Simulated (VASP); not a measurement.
A convergence study with VASP on CsBr (CsCl type): a few settings are varied, all else stays as given below, so the limit is that of these other settings. The cell's lengths are 1 % over those of the tabulated start and one atom is moved, so it is off equilibrium.

```yaml
crystal:
  lattice:
    - [4.33290, 0.00000, 0.00000]
    - [0.00000, 4.33290, 0.00000]
    - [0.00000, 0.00000, 4.33290]
  atoms:
    - { symbol: Cs, position: [0.00000, 0.00000, 0.00000] }
    - { symbol: Br, position: [0.51399, 0.50000, 0.50000] }
```

The numbers are results of PBE GGA, VASP's PBE PAW potentials (set 64) (plane waves; VASP), not measurements. The last row used: LREAL = Auto, 600 eV cut-off, 5×5×5 Γ-centred mesh, Gaussian smearing of 0.050 eV, potentials Cs_sv Br.

Unless said otherwise, spin-orbit coupling is left out, though it shifts the bands of the heavy elements here. Gaps are read on the run's mesh, which can miss a band edge.

| setting | E (eV/atom) | pressure (GPa) | largest force (eV/Å) | gap on the mesh (eV) | plane waves |
|---|---|---|---|---|---|
| ENCUT = 300, LREAL = .FALSE., PREC = Normal | -3.0083 | 0.55 | 0.045 | 4.399 | 972 |
| ENCUT = 400, LREAL = .FALSE., PREC = Normal | -3.0082 | 0.56 | 0.045 | 4.400 | 1484 |
| ENCUT = 500, LREAL = .FALSE., PREC = Normal | -3.0084 | 0.58 | 0.045 | 4.401 | 2103 |
| ENCUT = 600, LREAL = .FALSE., PREC = Normal | -3.0083 | 0.59 | 0.045 | 4.401 | 2734 |
| ENCUT = 500, LREAL = .FALSE., PREC = Accurate | -3.0084 | 0.58 | 0.045 | 4.401 | 2103 |
| ENCUT = 600, LREAL = .FALSE., PREC = Accurate | -3.0083 | 0.59 | 0.045 | 4.401 | 2734 |
| ENCUT = 300, LREAL = Auto, PREC = Normal | -3.0078 | 0.57 | 0.047 | 4.400 | 972 |
| ENCUT = 400, LREAL = Auto, PREC = Normal | -3.0083 | 0.60 | 0.041 | 4.401 | 1484 |
| ENCUT = 500, LREAL = Auto, PREC = Normal | -3.0086 | 0.54 | 0.043 | 4.401 | 2103 |
| ENCUT = 600, LREAL = Auto, PREC = Normal | -3.0088 | 0.58 | 0.037 | 4.401 | 2734 |
| ENCUT = 300, LREAL = Auto, PREC = Accurate | -3.0087 | 0.56 | 0.045 | 4.399 | 972 |
| ENCUT = 400, LREAL = Auto, PREC = Accurate | -3.0081 | 0.56 | 0.043 | 4.401 | 1484 |
| ENCUT = 500, LREAL = Auto, PREC = Accurate | -3.0084 | 0.59 | 0.046 | 4.401 | 2103 |
| ENCUT = 600, LREAL = Auto, PREC = Accurate | -3.0088 | 0.59 | 0.045 | 4.401 | 2734 |

With LREAL = .FALSE. the largest force stays at 0.045 eV/Å at every cut-off. With LREAL = Auto and PREC = Normal it scatters between 0.037 and 0.047 eV/Å, with no steady trend in the cut-off. This scatter is a numerical error of the projection in real space, not a property of the crystal.

Left out are rungs that failed or repeat a setting and relaxations that didn't move; long series are thinned to 24 rows.

The compound is CsBr in the CsCl type structure. The cell was not relaxed at this level, it is distorted from the ideal structure.
